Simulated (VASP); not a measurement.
Data:

```yaml
crystal:
  lattice:
    - [-1.62119, 1.62119, 1.62119]
    - [1.62119, -1.62119, 1.62119]
    - [1.62119, 1.62119, -1.62119]
  atoms:
    - { symbol: Nb, position: [0.00000, 0.00000, 0.00000] }
```

Computed with LDA (Ceperley-Alder, Perdew-Zunger), VASP's LDA PAW potentials (set 64) (plane waves; VASP 6.6.1). Numerical set-up: 480 eV cut-off, 18×18×18 Γ-centred mesh, first-order Methfessel-Paxton smearing of 0.10 eV, potentials Nb_sv.

Each row applies one change to this cell, which was relaxed at other settings and keeps the small stress of the first row; at a fixed cut-off the stress holds a Pulay part, so it need not integrate to ΔE exactly. Stress is in GPa, positive when the cell is compressed.

| change | ΔE (meV/atom) | σxx | σyy | σzz | largest shear component, with its sign (GPa) | largest force (eV/Å) |
|---|---|---|---|---|---|---|
| none | 0.0 | 0.55 | 0.55 | 0.55 | 0.00 | 0.000 |
| biaxial strain of +0.5 % in the xy plane | 0.1 | -1.53 | -1.53 | -0.91 | 0.00 | 0.000 |
| biaxial strain of -0.5 % in the xy plane | 2.1 | 2.67 | 2.67 | 2.14 | 0.00 | 0.000 |
| biaxial strain of +1.0 % in the xy plane | 2.5 | -3.57 | -3.57 | -2.27 | 0.00 | 0.000 |
| biaxial strain of -1.0 % in the xy plane | 6.4 | 4.86 | 4.86 | 3.77 | 0.00 | 0.000 |
| biaxial strain of +1.5 % in the xy plane | [?] | [?] | [?] | [?] | [?] | [?] |
| biaxial strain of -1.5 % in the xy plane | [?] | [?] | [?] | [?] | [?] | [?] |
| biaxial strain of +2.0 % in the xy plane | 13.8 | -7.24 | -7.24 | -4.98 | 0.00 | 0.000 |
| biaxial strain of -2.0 % in the xy plane | 22.3 | 9.77 | 9.77 | 6.93 | 0.00 | 0.000 |
| biaxial strain of +2.5 % in the xy plane | 22.3 | -8.89 | -8.89 | -6.36 | 0.00 | 0.000 |
| biaxial strain of -2.5 % in the xy plane | 34.2 | 12.49 | 12.49 | 8.51 | 0.00 | 0.000 |
| biaxial strain of +3.0 % in the xy plane | 32.5 | -10.49 | -10.49 | -7.68 | 0.00 | 0.000 |
| biaxial strain of -3.0 % in the xy plane | 49.0 | 15.28 | 15.28 | 10.20 | 0.00 | 0.000 |

Problem. Complete the blanks.

Solution. 
- biaxial strain of +1.5 % in the xy plane, ΔE (meV/atom): 7.2
- biaxial strain of +1.5 % in the xy plane, σxx: -5.48
- biaxial strain of +1.5 % in the xy plane, σyy: -5.48
- biaxial strain of +1.5 % in the xy plane, σzz: -3.60
- biaxial strain of +1.5 % in the xy plane, largest shear component, with its sign (GPa): 0.00
- biaxial strain of +1.5 % in the xy plane, largest force (eV/Å): 0.000
- biaxial strain of -1.5 % in the xy plane, ΔE (meV/atom): 13.1
- biaxial strain of -1.5 % in the xy plane, σxx: 7.22
- biaxial strain of -1.5 % in the xy plane, σyy: 7.22
- biaxial strain of -1.5 % in the xy plane, σzz: 5.38
- biaxial strain of -1.5 % in the xy plane, largest shear component, with its sign (GPa): 0.00
- biaxial strain of -1.5 % in the xy plane, largest force (eV/Å): 0.000

Failed runs are left out, and for metals the shear rows, which the mesh's noise covers.

The compound is Nb in the bcc structure.
